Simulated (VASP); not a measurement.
Level of theory: PBE GGA, VASP's PBE PAW potentials (set 64) (plane waves; VASP 6.6.1).

The input files of a VASP run:

INCAR:
```
ALGO  =  Normal
EDIFF  =  1E-6
ENCUT  =  400
GGA  =  PE
ISIF  =  2
ISMEAR  =  2
ISPIN  =  2
LASPH  =  .True.
LCHARG  =  .False.
LMAXMIX  =  4
LORBIT  =  10
LREAL  =  .False.
LWAVE  =  .False.
MAGMOM  =  3.6 3.6 0.0 0.0
NELM  =  100
PREC  =  Accurate
SIGMA  =  0.5
SYSTEM  =  MnAs
```

POSCAR:
```
MnAs
1
    1.8600000000    -3.2216140000     0.0000000000
    1.8600000000     3.2216140000     0.0000000000
    0.0000000000     0.0000000000     5.7000000000
Mn As
2 2
Direct
  0.0000000000   0.0000000000   0.5000000000
  0.0000000000   0.0000000000   0.0000000000
  0.3333330000   0.6666670000   0.2500000000
  0.6666670000   0.3333330000   0.7500000000
```

File KPOINTS:
```
kpoints
0
Gamma
  9 9 5
```

POTCAR, in this order: Mn_pv As (PBE.64 set). Program: vasp_std.

The moments were started parallel, and other spin orders were not tried in this run.

**Question.** Estimate the energy per atom (σ→0), cell moment, pressure, band gap (on the k-mesh).

**Answer.** 
```json
{
 "energy per atom (σ→0)": "-7.053 eV/atom",
 "cell_moment": "6.31 μB",
 "band gap (on the k-mesh)": "none (metal, semimetal or under 0.01 eV)",
 "pressure": "-43.8 kbar"
}
```

File OSZICAR:
```
...
DAV:   9    -0.282058541657E+02    0.96191E-02   -0.18316E-01  4048   0.363E+00    0.136E+00
DAV:  10    -0.282090243790E+02   -0.31702E-02   -0.24306E-02  3926   0.108E+00    0.746E-01
DAV:  11    -0.282112654621E+02   -0.22411E-02   -0.81063E-03  4122   0.777E-01    0.204E-01
DAV:  12    -0.282114503295E+02   -0.18487E-03   -0.89398E-04  4304   0.220E-01    0.569E-02
DAV:  13    -0.282114544973E+02   -0.41679E-05   -0.72887E-05  4124   0.544E-02    0.236E-02
DAV:  14    -0.282114595445E+02   -0.50472E-05   -0.19529E-05  4064   0.323E-02    0.777E-03
DAV:  15    -0.282114586188E+02    0.92568E-06   -0.12361E-06  2642   0.789E-03
   1 F= -.28211459E+02 E0= -.28210005E+02  d E =-.581349E-02  mag=     6.3056
```

The compound is MnAs in the NiAs type structure. The cell was not relaxed at this level. The run is one of a series of settings (ISMEAR = 2, SIGMA = 0.5 against the base run), some of them coarse on purpose.
